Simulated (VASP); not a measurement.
VASP ran on this input.

**INCAR**
```
SYSTEM = HgS
PREC = Accurate
ENCUT = 520
EDIFF = 1E-6
NELM = 60
ALGO = Normal
LREAL = .FALSE.
LASPH = .TRUE.
ISMEAR = 0
SIGMA = 0.05
GGA = PE
LMAXMIX = 6
LWAVE = .FALSE.
LCHARG = .FALSE.
ISIF = 2
```

File POSCAR:
```
HgS
1
    0.0000000000     2.9250000000     2.9250000000
    2.9250000000     0.0000000000     2.9250000000
    2.9250000000     2.9250000000     0.0000000000
Hg S
1 1
Direct
  0.0000000000   0.0000000000   0.0000000000
  0.2500000000   0.2500000000   0.2500000000
```

File KPOINTS:
```
Automatic mesh
0
Gamma
6 6 6
0 0 0
```

POTCAR, in this order: S Hg (PBE.64 set). Program: vasp_std.

Output

standard output:
```
 POSCAR found type information on POSCAR HgS
 POSCAR found :  2 types and       2 ions
 Reading from existing POTCAR
 Reading from existing POTCAR
 WARNING: type information on POSCAR and POTCAR are incompatible
 POTCAR overwrites the type information in POSCAR
 typ   1 type information:  Hg S
 WARNING: type information on POSCAR and POTCAR are incompatible
 POTCAR overwrites the type information in POSCAR
 typ   2 type information:  S  Hg
 LDA part: xc-table for (Slater+PW92), standard interpolation
 POSCAR, INCAR and KPOINTS ok, starting setup
 WAVECAR not read
 entering main loop
       N       E                     dE             d eps       ncg     rms          rms(c)
DAV:   1     0.111744952380E+03    0.11174E+03   -0.86986E+03   416   0.124E+03
DAV:   2    -0.470496880019E+00   -0.11222E+03   -0.10544E+03   476   0.285E+02
DAV:   3    -0.491941775344E+01   -0.44489E+01   -0.44245E+01   501   0.573E+01
DAV:   4    -0.494752717690E+01   -0.28109E-01   -0.28104E-01   461   0.489E+00
DAV:   5    -0.494788145642E+01   -0.35428E-03   -0.35427E-03   506   0.548E-01    0.111E+01
DAV:   6    -0.450559321798E+01    0.44229E+00   -0.93387E-01   614   0.151E+01    0.832E+00
DAV:   7    -0.449760990501E+01    0.79833E-02   -0.19834E-01   421   0.371E+00    0.369E+00
DAV:   8    -0.449561258573E+01    0.19973E-02   -0.23481E-02   461   0.231E+00    0.323E-01
DAV:   9    -0.449524544745E+01    0.36714E-03   -0.35379E-03   461   0.104E+00    0.121E-01
DAV:  10    -0.449524942078E+01   -0.39733E-05   -0.29793E-04   456   0.250E-01    0.654E-02
DAV:  11    -0.449525570373E+01   -0.62830E-05   -0.30561E-05   461   0.475E-02    0.668E-02
DAV:  12    -0.449526228811E+01   -0.65844E-05   -0.19683E-05   416   0.389E-02    0.382E-02
DAV:  13    -0.449527493780E+01   -0.12650E-04   -0.25089E-05   416   0.566E-02    0.546E-02
DAV:  14    -0.449527394762E+01    0.99019E-06   -0.20877E-06   452   0.114E-02
   1 F= -.44952739E+01 E0= -.44950954E+01  d E =-.357089E-03
```

**OUTCAR**
```
------------------------ aborting loop because EDIFF is reached ----------------------------------------
  FORCE on cell =-STRESS in cart. coord.  units (eV):
  Direction    XX          YY          ZZ          XY          YZ          ZX
  --------------------------------------------------------------------------------------
  Total        1.4508533      1.4508533      1.4508533     -0.0000000      0.0000000     -0.0000000
  in kB       46.4436653     46.4436653     46.4436653     -0.0000000      0.0000000     -0.0000000
  external PRESSURE =      46.4436653 kB  Pullay stress =       0.0000000 kB
  volume of cell :       50.05
      direct lattice vectors                 reciprocal lattice vectors
     0.000000000  2.925000000  2.925000000    -0.170940171  0.170940171  0.170940171
     2.925000000  0.000000000  2.925000000     0.170940171 -0.170940171  0.170940171
     2.925000000  2.925000000  0.000000000     0.170940171  0.170940171 -0.170940171
  FREE ENERGIE OF THE ION-ELECTRON SYSTEM (eV)
  ---------------------------------------------------
  free  energy   TOTEN  =        -4.4952739476 eV

  energy  without entropy=       -4.4949168589  energy(sigma->0) =       -4.49509540
```
(Selected blocks of OUTCAR.)

**Question.** Read input and log: which fault does this run have?
A) IBRION is misspelt, so VASP ignores the line and takes its default
B) POTCAR lists the elements in another order than POSCAR
C) fractional coordinates stand under the word Cartesian
D) the mesh has unequal divisions along equivalent axes and breaks the lattice's symmetry

**Answer.** B, POTCAR lists the elements in another order than POSCAR. The run ends without an error. Against the sound run, the pressure drops by 0.12 GPa.

To mend it, use POTCAR Hg S of the PBE.64 set.

The mended run (PBE GGA, plane waves, VASP's PBE PAW potentials (set 64)) converges, and its OSZICAR ends with
```
   1 F= -.44952549E+01 E0= -.44950764E+01  d E =-.357089E-03
```

The compound is HgS in the zinc blende structure, metacinnabar; cinnabar is the stable form. The cell was not relaxed at this level.
